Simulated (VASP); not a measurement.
Computed with PBEsol GGA, VASP's PBE PAW potentials (set 64) (plane waves; VASP).

A VASP calculation is set up with these files.

**POSCAR**
```
Tl
1
    1.5814890046    -2.7392195915     0.0000000000
    1.5814890046     2.7392195915     0.0000000000
    0.0000000000     0.0000000000     5.0513586261
Tl
2
Direct
  0.3333330000   0.6666670000   0.2500000000
  0.6666670000   0.3333330000   0.7500000000
```

### KPOINTS
```
Automatic mesh
0
Gamma
13 13 7
0 0 0
```

INCAR:
```
ALGO  =  Normal
EDIFF  =  1E-6
EDIFFG  =  -0.02
ENCUT  =  500
GGA  =  PS
IBRION  =  2
ISIF  =  3
ISMEAR  =  1
LASPH  =  T
LCHARG  =  F
LMAXMIX  =  4
LREAL  =  F
LWAVE  =  F
NELM  =  100
NSW  =  40
PREC  =  Accurate
PSTRESS  =  300
SIGMA  =  0.1
SYSTEM  =  Tl
```

POTCAR, in this order: Tl_d (PBE.64 set). Program: vasp_std.

What VASP printed:

OUTCAR:
```
 ion  position               nearest neighbor table
   1  0.333  0.667  0.250-   2 3.12   2 3.12   2 3.12   2 3.12   2 3.12   2 3.12
   2  0.667  0.333  0.750-   1 3.12   1 3.12   1 3.12   1 3.12   1 3.12   1 3.12
  LATTYP: Found a hexagonal cell.
 ALAT       =     3.1629782551
 C/A-ratio  =     1.5970260365
 Subroutine PRICEL returns:
 Original cell was already a primitive cell.
 Subroutine GETGRP returns: Found 24 space group operations
The static configuration has the point symmetry D_3d.
 The point group associated with its full space group is D_6h.
The dynamic configuration has the point symmetry D_3d.
 Subroutine INISYM returns: Found 24 space group operations
 Subroutine IBZKPT returns following result:
 Found     84 irreducible k-points:

 Following reciprocal coordinates:
            Coordinates               Weight
  0.000000  0.000000  0.000000      1.000000
  0.076923  0.000000  0.000000      6.000000
  0.153846  0.000000  0.000000      6.000000
  0.230769  0.000000  0.000000      6.000000
  0.307692  0.000000  0.000000      6.000000
  0.384615  0.000000  0.000000      6.000000
  0.461538  0.000000  0.000000      6.000000
  0.076923  0.076923  0.000000      6.000000
  0.153846  0.076923  0.000000     12.000000
  0.230769  0.076923  0.000000     12.000000
  0.307692  0.076923  0.000000     12.000000
  0.384615  0.076923  0.000000     12.000000
  0.461538  0.076923  0.000000      6.000000
  0.153846  0.153846  0.000000      6.000000
  0.230769  0.153846  0.000000     12.000000
  0.307692  0.153846  0.000000     12.000000
  0.384615  0.153846  0.000000     12.000000
  0.230769  0.230769  0.000000      6.000000
  0.307692  0.230769  0.000000     12.000000
  0.384615  0.230769  0.000000      6.000000
  0.307692  0.307692  0.000000      6.000000
  0.000000  0.000000  0.142857      2.000000
  0.076923  0.000000  0.142857     12.000000
  0.153846  0.000000  0.142857     12.000000
  0.230769  0.000000  0.142857     12.000000
  0.307692  0.000000  0.142857     12.000000
  0.384615  0.000000  0.142857     12.000000
  0.461538  0.000000  0.142857     12.000000
  0.076923  0.076923  0.142857     12.000000
  0.153846  0.076923  0.142857     24.000000
  0.230769  0.076923  0.142857     24.000000
  0.307692  0.076923  0.142857     24.000000
  0.384615  0.076923  0.142857     24.000000
  0.461538  0.076923  0.142857     12.000000
  0.153846  0.153846  0.142857     12.000000
  0.230769  0.153846  0.142857     24.000000
  0.307692  0.153846  0.142857     24.000000
  0.384615  0.153846  0.142857     24.000000
  0.230769  0.230769  0.142857     12.000000
  0.307692  0.230769  0.142857     24.000000
   k-points           NKPTS =     84   k-points in BZ     NKDIM =     84   number of bands    NBANDS=     17
   number of dos      NEDOS =    301   number of ions     NIONS =      2
   total plane-waves  NPLWV =  23040
   dimension x,y,z NGX =    24 NGY =   24 NGZ =   40
   dimension x,y,z NGXF=    48 NGYF=   48 NGZF=   80
   ions per type =               2
   PREC   = accura    normal or accurate (medium, high low for compatibility)
   ISTART =      0    job   : 0-new  1-cont  2-samecut
   ICHARG =      2    charge: 1-file 2-atom 10-const
   ISPIN  =      1    spin polarized calculation?
   LNONCOLLINEAR =      F non collinear calculations
   LSORBIT =      F    spin-orbit coupling
   INIWAV =      1    electr: 0-lowe 1-rand  2-diag
   ENCUT  =  500.0 eV  36.75 Ry    6.06 a.u.   5.77  5.77  9.21*2*pi/ulx,y,z
   NELM   =    100;   NELMIN=  2; NELMDL= -5     # of ELM steps
   EDIFF  = 0.1E-05   stopping-criterion for ELM
   LREAL  =      F    real-space projection
...
```

File OSZICAR:
```
...
DAV:   3    -0.475440240089E+01   -0.19411E+01   -0.19327E+01  3542   0.340E+01
DAV:   4    -0.476406125866E+01   -0.96589E-02   -0.96543E-02  3253   0.237E+00
DAV:   5    -0.476414222614E+01   -0.80967E-04   -0.80966E-04  3330   0.240E-01    0.763E+00
DAV:   6    -0.465186159960E+01    0.11228E+00   -0.18477E-01  3055   0.430E+00    0.493E+00
DAV:   7    -0.462928576334E+01    0.22576E-01   -0.10673E-01  3008   0.324E+00    0.919E-01
DAV:   8    -0.462631079516E+01    0.29750E-02   -0.15776E-02  2964   0.114E+00    0.826E-02
DAV:   9    -0.462631710456E+01   -0.63094E-05   -0.86287E-05  3434   0.873E-02    0.155E-02
DAV:  10    -0.462631844748E+01   -0.13429E-05   -0.96825E-06  3073   0.329E-02    0.536E-03
DAV:  11    -0.462631843354E+01    0.13939E-07   -0.26647E-06  1811   0.153E-02
   1 F= 0.35685483E+01 E0= 0.35688521E+01  d E =0.356855E+01
       N       E                     dE             d eps       ncg     rms          rms(c)
DAV:   1    -0.155686393430E+02   -0.10942E+02   -0.20368E+02  2891   0.139E+02    0.231E+01
DAV:   2    -0.391170449065E+01    0.11657E+02   -0.27510E+01  2885   0.560E+01    0.619E+00
DAV:   3    -0.276885499804E+01    0.11428E+01   -0.34740E+00  2972   0.204E+01    0.347E+00
DAV:   4    -0.273988749781E+01    0.28968E-01   -0.16729E-01  3078   0.327E+00    0.233E+00
DAV:   5    -0.273140651036E+01    0.84810E-02   -0.41889E-02  3128   0.152E+00    0.635E-01
DAV:   6    -0.273267311588E+01   -0.12666E-02   -0.43483E-03  3500   0.459E-01    0.148E-01
DAV:   7    -0.273274964521E+01   -0.76529E-04   -0.50856E-05  3112   0.874E-02    0.387E-02
DAV:   8    -0.273275333352E+01   -0.36883E-05   -0.74288E-06  3398   0.262E-02    0.648E-03
DAV:   9    -0.273275356478E+01   -0.23127E-06   -0.60610E-07  1604   0.865E-03
   2 F= 0.39457623E+01 E0= 0.39460142E+01  d E =0.377214E+00
       N       E                     dE             d eps       ncg     rms          rms(c)
DAV:   1    -0.960856984372E+01   -0.68758E+01   -0.10173E+02  2896   0.111E+02    0.126E+01
DAV:   2    -0.503708545713E+01    0.45715E+01   -0.82148E+00  2895   0.261E+01    0.617E+00
DAV:   3    -0.426033511765E+01    0.77675E+00   -0.20990E+00  2924   0.143E+01    0.498E+00
DAV:   4    -0.422188769905E+01    0.38447E-01   -0.87409E-02  3022   0.207E+00    0.100E+00
DAV:   5    -0.421440594922E+01    0.74817E-02   -0.27393E-02  3178   0.179E+00    0.124E-01
DAV:   6    -0.421434870980E+01    0.57239E-04   -0.10993E-03  2970   0.246E-01    0.708E-02
DAV:   7    -0.421435731236E+01   -0.86026E-05   -0.25271E-05  3243   0.499E-02    0.167E-02
DAV:   8    -0.421435734256E+01   -0.30200E-07   -0.10031E-05  2975   0.333E-02    0.327E-03
DAV:   9    -0.421435692091E+01    0.42165E-06   -0.28136E-07  1498   0.533E-03
   3 F= 0.34757211E+01 E0= 0.34761467E+01  d E =-.928273E-01
       N       E                     dE             d eps       ncg     rms          rms(c)
DAV:   1    -0.419748220958E+01    0.16875E-01   -0.30602E-02  2894   0.181E+00    0.221E-01
DAV:   2    -0.419597508826E+01    0.15071E-02   -0.30302E-03  2902   0.553E-01    0.900E-02
DAV:   3    -0.419576122660E+01    0.21386E-03   -0.74410E-04  2903   0.284E-01    0.646E-02
DAV:   4    -0.419576199854E+01   -0.77194E-06   -0.62402E-05  3003   0.539E-02    0.112E-02
DAV:   5    -0.419575868961E+01    0.33089E-05   -0.14462E-05  2998   0.385E-02    0.558E-03
DAV:   6    -0.419575876465E+01   -0.75039E-07   -0.37258E-07  1464   0.519E-03
   4 F= 0.34755297E+01 E0= 0.34759581E+01  d E =-.930186E-01
       N       E                     dE             d eps       ncg     rms          rms(c)
DAV:   1    -0.418602837477E+01    0.97303E-02   -0.91453E-03  2914   0.989E-01    0.121E-01
DAV:   2    -0.418557870658E+01    0.44967E-03   -0.90125E-04  2887   0.302E-01    0.492E-02
DAV:   3    -0.418551478868E+01    0.63918E-04   -0.22205E-04  2923   0.155E-01    0.353E-02
DAV:   4    -0.418551594805E+01   -0.11594E-05   -0.18501E-05  3005   0.294E-02    0.599E-03
DAV:   5    -0.418551480849E+01    0.11396E-05   -0.42980E-06  2584   0.211E-02    0.290E-03
DAV:   6    -0.418551485912E+01   -0.50628E-07   -0.12520E-07  1449   0.298E-03
   5 F= 0.34755362E+01 E0= 0.34759658E+01  d E =-.930122E-01
       N       E                     dE             d eps       ncg     rms          rms(c)
DAV:   1    -0.418631712035E+01   -0.80231E-03   -0.83004E-02  3005   0.229E+00    0.200E-01
DAV:   2    -0.418496746439E+01    0.13497E-02   -0.98597E-04  2954   0.327E-01    0.116E-01
DAV:   3    -0.418431260493E+01    0.65486E-03   -0.12678E-03  3107   0.359E-01    0.151E-02
DAV:   4    -0.418431839740E+01   -0.57925E-05   -0.72724E-05  2988   0.762E-02    0.639E-03
DAV:   5    -0.418431833223E+01    0.65168E-07   -0.11796E-06  2264   0.128E-02
   6 F= 0.34752411E+01 E0= 0.34756371E+01  d E =-.295094E-03
       N       E                     dE             d eps       ncg     rms          rms(c)
DAV:   1    -0.418409734536E+01    0.22105E-03   -0.41079E-03  3014   0.510E-01    0.442E-02
DAV:   2    -0.418403143319E+01    0.65912E-04   -0.48548E-05  2958   0.727E-02    0.258E-02
DAV:   3    -0.418399914087E+01    0.32292E-04   -0.62388E-05  3085   0.797E-02    0.340E-03
DAV:   4    -0.418399948202E+01   -0.34115E-06   -0.36031E-06  2853   0.170E-02
   7 F= 0.34752195E+01 E0= 0.34756006E+01  d E =-.316692E-03
       N       E                     dE             d eps       ncg     rms          rms(c)
DAV:   1    -0.418369013779E+01    0.30900E-03   -0.16261E-02  3015   0.101E+00    0.882E-02
DAV:   2    -0.418342728472E+01    0.26285E-03   -0.19256E-04  2955   0.144E-01    0.514E-02
DAV:   3    -0.418329934094E+01    0.12794E-03   -0.24818E-04  3080   0.159E-01    0.678E-03
DAV:   4    -0.418330055266E+01   -0.12117E-05   -0.14313E-05  3013   0.338E-02    0.282E-03
DAV:   5    -0.418330052174E+01    0.30924E-07   -0.23806E-07  1663   0.578E-03
   8 F= 0.34752268E+01 E0= 0.34755732E+01  d E =-.309354E-03
       N       E                     dE             d eps       ncg     rms          rms(c)
DAV:   1    -0.418387352174E+01   -0.57297E-03   -0.58873E-03  3001   0.610E-01    0.533E-02
DAV:   2    -0.418377725312E+01    0.96269E-04   -0.70194E-05  2954   0.873E-02    0.311E-02
DAV:   3    -0.418373089210E+01    0.46361E-04   -0.90538E-05  3082   0.959E-02    0.413E-03
DAV:   4    -0.418373118649E+01   -0.29440E-06   -0.52295E-06  2950   0.205E-02
   9 F= 0.34752142E+01 E0= 0.34755822E+01  d E =-.321935E-03
       N       E                     dE             d eps       ncg     rms          rms(c)
DAV:   1    -0.421004240712E+01   -0.26312E-01   -0.48743E-02  2906   0.228E+00    0.278E-01
DAV:   2    -0.420765990099E+01    0.23825E-02   -0.47700E-03  2881   0.691E-01    0.114E-01
DAV:   3    -0.420731588731E+01    0.34401E-03   -0.11787E-03  2909   0.356E-01    0.823E-02
DAV:   4    -0.420730499536E+01    0.10892E-04   -0.95096E-05  3027   0.668E-02    0.127E-02
DAV:   5    -0.420730187548E+01    0.31199E-05   -0.22981E-05  3006   0.490E-02    0.656E-03
DAV:   6    -0.420730159501E+01    0.28047E-06   -0.70902E-07  1476   0.745E-03
  10 F= 0.34752871E+01 E0= 0.34756455E+01  d E =0.728391E-04
       N       E                     dE             d eps       ncg     rms          rms(c)
DAV:   1    -0.419295796293E+01    0.14344E-01   -0.21214E-02  2906   0.150E+00    0.184E-01
DAV:   2    -0.419191111020E+01    0.10469E-02   -0.20997E-03  2882   0.461E-01    0.751E-02
DAV:   3    -0.419176208296E+01    0.14903E-03   -0.51574E-04  2904   0.236E-01    0.538E-02
DAV:   4    -0.419176296024E+01   -0.87728E-06   -0.43102E-05  3022   0.450E-02    0.914E-03
DAV:   5    -0.419176062354E+01    0.23367E-05   -0.99421E-06  2995   0.320E-02    0.460E-03
DAV:   6    -0.419176068618E+01   -0.62642E-07   -0.25970E-07  1463   0.434E-03
  11 F= 0.34751917E+01 E0= 0.34755563E+01  d E =-.225578E-04
```

### OUTCAR
```
------------------------ aborting loop because EDIFF is reached ----------------------------------------
  FORCE on cell =-STRESS in cart. coord.  units (eV):
  Direction    XX          YY          ZZ          XY          YZ          ZX
  --------------------------------------------------------------------------------------
  Total        7.6691294      7.6691322      7.6696482      0.0000000      0.0000000      0.0000000
  in kB      300.0851845    300.0852950    300.1054839      0.0000000      0.0000000      0.0000000
  external PRESSURE =       0.0919878 kB  Pullay stress =     300.0000000 kB
  volume of cell :       40.95
      direct lattice vectors                 reciprocal lattice vectors
     1.543977253 -2.674247541  0.000000000     0.323838968 -0.186968481 -0.000000000
     1.543977253  2.674247541 -0.000000000     0.323838968  0.186968481 -0.000000000
     0.000000000  0.000000000  4.958377556    -0.000000000  0.000000000  0.201678874
 POSITION                                       TOTAL-FORCE (eV/Angst)
 -----------------------------------------------------------------------------------
      1.54398      0.89142      1.23959        -0.000000     -0.000000      0.000000
      1.54398     -0.89142      3.71878         0.000000      0.000000      0.000000
 -----------------------------------------------------------------------------------
    total drift:                               -0.000005      0.000361      0.000008
  FREE ENERGIE OF THE ION-ELECTRON SYSTEM (eV)
  ---------------------------------------------------
  free  energy   TOTEN  =        -4.1917606862 eV

  energy  without entropy=       -4.1906667038  energy(sigma->0) =       -4.19139603
  enthalpy is  TOTEN    =         3.4751916632 eV   P V=        7.6669523493

 reached required accuracy - stopping structural energy minimisation
```
(Selected blocks of OUTCAR.)

**CONTCAR**
```
Tl
   1.00000000000000
     1.5439772534869340   -2.6742475413079809    0.0000000000000000
     1.5439772534869340    2.6742475413079809   -0.0000000000000000
     0.0000000000000000    0.0000000000000000    4.9583775560348995
  Tl
     2
Direct
     0.3333330000000032    0.6666669999999968    0.2500000000000000
     0.6666669999999968    0.3333330000000032    0.7500000000000000
```

OUTCAR:
```
 val. band max:       10.7774424773   @ k =   0.3077   0.0769   0.4286

 cond. band min:      10.7998239532   @ k =   0.2308   0.2308   0.4286


 Fermi energy:        10.7841963036

 k-point     1 :       0.0000    0.0000    0.0000
  band No.  band energies     occupation
      1      -2.4140      2.00000
      2      -2.2468      2.00000
      3      -1.6439      2.00000
      4      -1.5977      2.00000
      5      -1.5977      2.00000
      6      -1.4648      2.00000
      7      -1.4648      2.00000
      8      -1.3100      2.00000
      9      -1.3100      2.00000
     10      -0.5866      2.00000
     11      -0.5866      2.00000
     12       5.7689      2.00000
     13       6.0909      2.00000
     14      21.1117      0.00000
     15      21.1118      0.00000
     16      21.3314      0.00000
     17      22.9165      0.00000

 k-point     2 :       0.0769    0.0000    0.0000
  band No.  band energies     occupation
      1      -2.3563      2.00000
      2      -2.1155      2.00000
      3      -1.6939      2.00000
      4      -1.5420      2.00000
      5      -1.5293      2.00000
      6      -1.4688      2.00000
      7      -1.4135      2.00000
      8      -1.3486      2.00000
      9      -1.3383      2.00000
     10      -0.6663      2.00000
     11      -0.5744      2.00000
     12       5.8352      2.00000
     13       6.3372      2.00000
     14      19.3390      0.00000
     15      20.3164      0.00000
     16      21.1820      0.00000
     17      23.2879      0.00000

 k-point     3 :       0.1538    0.0000    0.0000
  band No.  band energies     occupation
      1      -2.2356      2.00000
      2      -1.9193      2.00000
      3      -1.6685      2.00000
      4      -1.4726      2.00000
      5      -1.4690      2.00000
      6      -1.4114      2.00000
      7      -1.3844      2.00000
      8      -1.2682      2.00000
      9      -1.2624      2.00000
     10      -0.8492      2.00000
     11      -0.5457      2.00000
...
```

Energy and stress use the plane-wave basis of the starting cell. Unless said otherwise, spin-orbit coupling is left out, though it shifts the bands of the heavy elements here.

The compound is Tl in the hcp structure. This run relaxes it under an external pressure of 30 GPa. Symmetry was kept, so distortions that lower it aren't found.
